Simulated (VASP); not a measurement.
# CsPbBr3 (Imma) in VASP: single point with PBEsol

Aim: the single point of CsPbBr3 with PBEsol.

Everything below comes from runs of VASP 6.6.1. Logs are shortened: lines on timing, memory, paths and dates and some standing lists are left out, and cuts for length are marked.

## Step 1: The cell of the first run

The structure is orthorhombic, space group Imma (No. 74). Conventional cell: a = 8.160 Å, b = 11.552 Å, c = 8.364 Å, α = 90.00°, β = 90.00°, γ = 90.00°. Cs (site symmetry mm2) has 11 Br at 3.59 to 4.55 Å within 4.7 Å. Pb (site symmetry 2/m) has 6 Br at 2.97 Å within 3.9 Å. Within 3.9 Å of Br (site symmetry mm2) lie 2 Pb at 2.97 Å and 1 Cs at 3.59 Å. Br (site symmetry 2) has 2 Pb at 2.97 Å and 2 Cs at 3.69 Å within 3.9 Å.

## Step 2: Single point, PBEsol

INCAR reads:

```
SYSTEM = CsPbBr3
PREC = Accurate ; ENCUT = 520
EDIFF = 1E-6 ; ISMEAR = 0
SIGMA = 0.01 ; LREAL = .FALSE.
LASPH = .TRUE. ; NELM = 60
ALGO = Normal ; ISIF = 2
LWAVE = .FALSE. ; LCHARG = .FALSE.
GGA = PS ; NBANDS = 55
KPAR = 4
```

KPOINTS reads:

```
regular mesh
0
G
  8 8 8
  0 0 0
```

POSCAR reads:

```
CsPbBr3
1.0
    5.7700051532      5.7700051532      0.0000000000
    5.8422826670     -0.0722775138      5.7761889766
    5.8422826670     -0.0722775138     -5.7761889766
Cs Pb Br
2 2 6
Direct
    0.0122544845     -0.0122544845     -0.0122544845
   -0.0122544845      0.5122544845      0.5122544845
    0.5000000000      0.2500000000      0.7500000000
    0.5000000000      0.7500000000      0.2500000000
    0.4165843030      0.0834156970      0.0834156970
    0.5834156970      0.4165843030      0.4165843030
    0.0000000000      0.5465452773     -0.0465452773
    0.0000000000     -0.0465452773      0.5465452773
    0.5000000000     -0.0465452773      0.5465452773
    0.5000000000      0.5465452773     -0.0465452773
```

Potentials or basis: VASP PAW PBE potentials, release 64 (Cs_sv, Pb_d, Br).

Run with:

```console
> cat potpaw_PBE.64/Cs_sv/POTCAR potpaw_PBE.64/Pb_d/POTCAR potpaw_PBE.64/Br/POTCAR > POTCAR
> mpirun -np 4 vasp_std > vasp.out
```

OUTCAR:

```text
SYSTEM = CsPbBr3
   PREC = Accurate
   ENCUT = 520
   EDIFF = 1E-6
   ISMEAR = 0
   LREAL = .FALSE.
   LASPH = .TRUE.
   NELM = 60
   ISIF = 2
   GGA = PS

 ion  position               nearest neighbor table
   1  0.012  0.988  0.988-
   2  0.988  0.512  0.512-
   3  0.500  0.250  0.750-   8 2.97   7 2.97  10 2.97   9 2.97   5 2.97   6 2.97
   4  0.500  0.750  0.250-   7 2.97   8 2.97  10 2.97   9 2.97   5 2.97   6 2.97
   5  0.417  0.083  0.083-   3 2.97   4 2.97
   6  0.583  0.417  0.417-   3 2.97   4 2.97
   7  0.000  0.547  0.953-   3 2.97   4 2.97
   8  0.000  0.953  0.547-   4 2.97   3 2.97
   9  0.500  0.953  0.547-   3 2.97   4 2.97
  10  0.500  0.547  0.953-   3 2.97   4 2.97

  LATTYP: Found a body centered orthorhombic cell.
 ALAT       =     8.1600195426
 B/A-ratio  =     1.0250528420
 C/A-ratio  =     1.4157292017

  Lattice vectors:

 A1 = (   5.8422826670,  -0.0722775138,   5.7761889766)
 A2 = (  -5.8422826670,   0.0722775138,   5.7761889766)
 A3 = (   0.0722775138,  -5.8422826670,  -5.7761889766)

Analysis of symmetry for initial positions (statically):
=====================================================================
 Subroutine PRICEL returns:
 Original cell was already a primitive cell.

 Routine SETGRP: Setting up the symmetry group for a
 body centered orthorhombic supercell.

 Subroutine GETGRP returns: Found  8 space group operations
 (whereof  4 operations were pure point group operations)
 out of a pool of  8 trial point group operations.

The static configuration has the point symmetry C_2v.
 The point group associated with its full space group is D_2h.

Analysis of symmetry for dynamics (positions and initial velocities):
=====================================================================
 Subroutine PRICEL returns:
 Original cell was already a primitive cell.

 Routine SETGRP: Setting up the symmetry group for a
 body centered orthorhombic supercell.

 Subroutine GETGRP returns: Found  8 space group operations
 (whereof  4 operations were pure point group operations)
 out of a pool of  8 trial point group operations.

The dynamic configuration has the point symmetry C_2v.
 The point group associated with its full space group is D_2h.

 Subroutine INISYM returns: Found  8 space group operations
 (whereof  4 operations are pure point group operations),
 and found     1 'primitive' translations

----------------------------------------------------------------------------------------

                                     Primitive cell

  volume of cell :     394.2485

  direct lattice vectors                    reciprocal lattice vectors
     5.770005153  5.770005153  0.000000000     0.002117896  0.171192175  0.000000000
     5.842282667 -0.072277514  5.776188977     0.084537140 -0.084537140  0.086562265
     5.842282667 -0.072277514 -5.776188977     0.084537140 -0.084537140 -0.086562265

  length of vectors
     8.160019543  8.215950943  8.215950943     0.171205275  0.147601090  0.147601090

  position of ions in fractional coordinates (direct lattice)
     0.012254484  0.987745516  0.987745516
     0.987745516  0.512254484  0.512254484
     0.500000000  0.250000000  0.750000000
     0.500000000  0.750000000  0.250000000
     0.416584303  0.083415697  0.083415697
     0.583415697  0.416584303  0.416584303
     0.000000000  0.546545277  0.953454723
     0.000000000  0.953454723  0.546545277
     0.500000000  0.953454723  0.546545277
     0.500000000  0.546545277  0.953454723

  ion indices of the primitive-cell ions
   primitive index   ion index
                 1           1
                 2           2
                 3           3
                 4           4
                 5           5
                 6           6
                 7           7
                 8           8
                 9           9
                10          10

----------------------------------------------------------------------------------------

 KPOINTS: regular mesh

Automatic generation of k-mesh.
 Grid dimensions read from file:
 generate k-points for:    8    8    8

 Generating k-lattice:

  Cartesian coordinates                     Fractional coordinates (reciprocal lattice)
     0.000264737  0.021399022  0.000000000     0.125000000  0.000000000  0.000000000
     0.010567142 -0.010567142  0.010820283     0.000000000  0.125000000  0.000000000
     0.010567142 -0.010567142 -0.010820283     0.000000000  0.000000000  0.125000000

  Length of vectors
     0.021400659  0.018450136  0.018450136

  Shift w.r.t. Gamma in fractional coordinates (k-lattice)
     0.000000000  0.000000000  0.000000000

 Subroutine IBZKPT returns following result:
 ===========================================

 Found     95 irreducible k-points:

 Following reciprocal coordinates:
            Coordinates               Weight
  0.000000  0.000000  0.000000      1.000000
  0.125000 -0.000000 -0.000000      4.000000
  0.250000 -0.000000 -0.000000      4.000000
  0.375000  0.000000  0.000000      4.000000
  0.500000 -0.000000 -0.000000      2.000000
  0.000000  0.125000 -0.000000      4.000000
[... 16 lines left out ...]
  0.125000  0.375000 -0.000000      8.000000
  0.250000  0.375000  0.000000      8.000000
 [... further k-points ...]
   k-points           NKPTS =     95   k-points in BZ     NKDIM =     95   number of bands    NBANDS=     55
   number of dos      NEDOS =    301   number of ions     NIONS =     10
   total plane-waves  NPLWV = 262144
   dimension x,y,z NGX =    64 NGY =   64 NGZ =   64
   dimension x,y,z NGXF=   128 NGYF=  128 NGZF=  128
   ions per type =               2   2   6
   NGX,Y,Z   is equivalent  to a cutoff of  13.04, 12.95, 12.95 a.u.
   NGXF,Y,Z  is equivalent  to a cutoff of  26.08, 25.90, 25.90 a.u.
 SYSTEM =  CsPbBr3
   PREC   = accura    normal or accurate (medium, high low for compatibility)
   ISTART =      0    job   : 0-new  1-cont  2-samecut
   ICHARG =      2    charge: 1-file 2-atom 10-const
   ISPIN  =      1    spin polarized calculation?
   LNONCOLLINEAR =      F non collinear calculations
   LSORBIT =      F    spin-orbit coupling
   LASPH  =      T    aspherical Exc in radial PAW
   ENCUT  =  520.0 eV  38.22 Ry    6.18 a.u.  15.17 15.28 15.28*2*pi/ulx,y,z
   NELM   =     60;   NELMIN=  2; NELMDL= -5     # of ELM steps
   EDIFF  = 0.1E-05   stopping-criterion for ELM
   LREAL  =      F    real-space projection
   EDIFFG = 0.1E-04   stopping-criterion for IOM
   NSW    =      0    number of steps for IOM
   IBRION =     -1    ionic relax: 0-MD 1-quasi-New 2-CG
   NFREE  =      0    steps in history (QN), initial steepest desc. (CG)
   ISIF   =      2    stress and relaxation
   ISYM   =      2    0-nonsym 1-usesym 2-fastsym
   POTIM  = 0.5000    time-step for ionic-motion
   TEBEG  =    0.0;   TEEND  =   0.0 temperature during run
   PSTRESS=    0.0 pullay stress
   NELECT =      88.0000    total number of electrons
   NUPDOWN=      -1.0000    fix difference up-down
   EMIN   =  10.00;   EMAX   =-10.00  energy-range for DOS
   EFERMI =   0.00;   METHOD = LEGACY
   ISMEAR =     0;   SIGMA  =   0.01  broadening in eV -4-tet -1-fermi 0-gaus
   EFERMI_NEDOS =   21; number of points for ismear=-14 and -15
   IALGO  =     38    algorithm
   IMIX   =      4    mixing-type and parameters
     AMIX     =   0.40;   BMIX     =  1.00
     AMIX_MAG =   1.60;   BMIX_MAG =  1.00
  volume/ion in A,a.u.               =      39.42       266.05
  Fermi-wavevector in a.u.,A,eV,Ry     =   0.993068  1.876627 13.417852  0.986184
  Thomas-Fermi vector in A             =   2.124924
   LORBIT       =      0    0 simple, 1 ext, 2 COOP (PROOUT), +10 PAW based schemes
   GGA     = PS    functional components
   LHFCALC =     F    Hartree Fock is set to
   AEXX    =    0.0000 exact exchange contribution
   IVDW    =     0    specifies the selected vdW correction
   LEPSILON=     F    determine dielectric tensor
   LRPA    =     F    only Hartree local field effects (RPA)
 non-spin polarized calculation
 Gauss-broadening in eV      SIGMA  =   0.01
  energy-cutoff  :      520.00
  volume of cell :      394.25
 maximum number of plane-waves:     10644
 NGX is ok and might be reduce to    64
   NGX = 31   NGY = 31   NGZ = 31

 number of electron      88.0000001 magnetization

 Free energy of the ion-electron system (eV)
  ---------------------------------------------------
  ext. energy  EPLUGINS =         0.00000000
  ---------------------------------------------------
  free energy    TOTEN  =       -33.76806590 eV

  energy without entropy =      -33.76806590  energy(sigma->0) =      -33.76806590

 E-fermi :   1.0937     XC(G=0):  -7.9362

 val. band max:        0.9701708756   @ k =   0.0000   0.0000   0.0000
 cond. band min:       2.7692903062   @ k =   0.0000   0.0000   0.0000
 fundamental gap:      1.7991194306
 Fermi energy:         1.0937229483

 k-point     1 :       0.0000    0.0000    0.0000
  band No.  band energies     occupation
      1     -19.8310      2.00000
      2     -19.8261      2.00000
      3     -15.6098      2.00000
      4     -15.6043      2.00000
      5     -15.5193      2.00000
      6     -15.5148      2.00000
[... 47 lines left out ...]
     54       6.3313      0.00000
     55       6.4097      0.00000

 k-point     2 :       0.1250   -0.0000   -0.0000
  band No.  band energies     occupation
      1     -19.8307      2.00000
      2     -19.8263      2.00000
      3     -15.6065      2.00000
      4     -15.5993      2.00000
      5     -15.5280      2.00000
      6     -15.5156      2.00000
[... 47 lines left out ...]
     54       6.4245      0.00000
     55       6.4633      0.00000
[... 1216 lines left out ...]
     54       6.3864      0.00000
     55       6.5428      0.00000

 k-point    24 :       0.2500    0.3750    0.0000
  band No.  band energies     occupation
      1     -19.8299      2.00000
      2     -19.8270      2.00000
      3     -15.5980      2.00000
      4     -15.5791      2.00000
      5     -15.5453      2.00000
      6     -15.5304      2.00000
[... 47 lines left out ...]
     54       6.4484      0.00000
     55       6.5262      0.00000

 [... further k-points ...]
[... 5 lines left out ...]
  --------------------------------------------------------------------------------------
  -------------------------------------------------------------------------------------
  Total        0.0167701      0.0167701      0.0004364     -0.0121999      0.0000000      0.0000000
  in kB        0.0681517      0.0681517      0.0017735     -0.0495788      0.0000000      0.0000000
  external PRESSURE =       0.0460257 kB  Pullay stress =       0.0000000 kB

 VOLUME and BASIS-vectors are now :
 -----------------------------------------------------------------------------
  energy-cutoff  :      520.00
  volume of cell :      394.25
      direct lattice vectors                 reciprocal lattice vectors
     5.770005153  5.770005153  0.000000000     0.002117896  0.171192175  0.000000000
     5.842282667 -0.072277514  5.776188977     0.084537140 -0.084537140  0.086562265
     5.842282667 -0.072277514 -5.776188977     0.084537140 -0.084537140 -0.086562265

 POSITION                                       TOTAL-FORCE (eV/Angst)
 -----------------------------------------------------------------------------------
     11.61209     -0.07208      0.00000         0.001077     -0.001077     -0.000000
     11.68477      5.62525      0.00000        -0.001077      0.001077     -0.000000
      8.72729      2.81273     -2.88809        -0.000000     -0.000000     -0.000000
      8.72729      2.81273      2.88809        -0.000000     -0.000000     -0.000000
      3.37837      2.39164      0.00000        -0.001917      0.001917     -0.000000
      8.23392      3.30609      0.00000         0.001917     -0.001917     -0.000000
      8.76342     -0.10842     -2.35039         0.000000     -0.000000     -0.003545
      8.76342     -0.10842      2.35039         0.000000     -0.000000      0.003545
     11.64843      2.77659      2.35039         0.000000     -0.000000      0.003545
     11.64843      2.77659     -2.35039         0.000000     -0.000000     -0.003545
 -----------------------------------------------------------------------------------
    total drift:                                0.000000     -0.000000      0.000000

  FREE ENERGIE OF THE ION-ELECTRON SYSTEM (eV)
  ---------------------------------------------------
  free  energy   TOTEN  =       -33.7680659037 eV

  energy  without entropy=      -33.7680659037  energy(sigma->0) =      -33.76806590
```

Wall time 6.2 min (4 MPI ranks of Intel Xeon 6975P-C (Granite Rapids), shared host); peak memory 1.8 GiB.

What came out:

```
Free energy            : -33.7681 eV
Pressure               : 0.0 GPa
Largest force          : 0.004 eV/Å
Band gap on the k mesh : 1.80 eV, direct
```

Forces in eV/Å, atoms in the order of the input:
```
Cs   0.001 -0.001  0.000
Cs  -0.001  0.001  0.000
Pb   0.000  0.000  0.000
Pb   0.000  0.000  0.000
Br  -0.002  0.002  0.000
Br   0.002 -0.002  0.000
Br   0.000  0.000 -0.004
Br   0.000  0.000  0.004
Br   0.000  0.000  0.004
Br   0.000  0.000 -0.004
```

Caveat: the PAW data sets were made with another functional, which shifts forces and pressure a little; spin-orbit coupling is left out, which moves the levels of the heavy elements. A k mesh can miss the band edges.
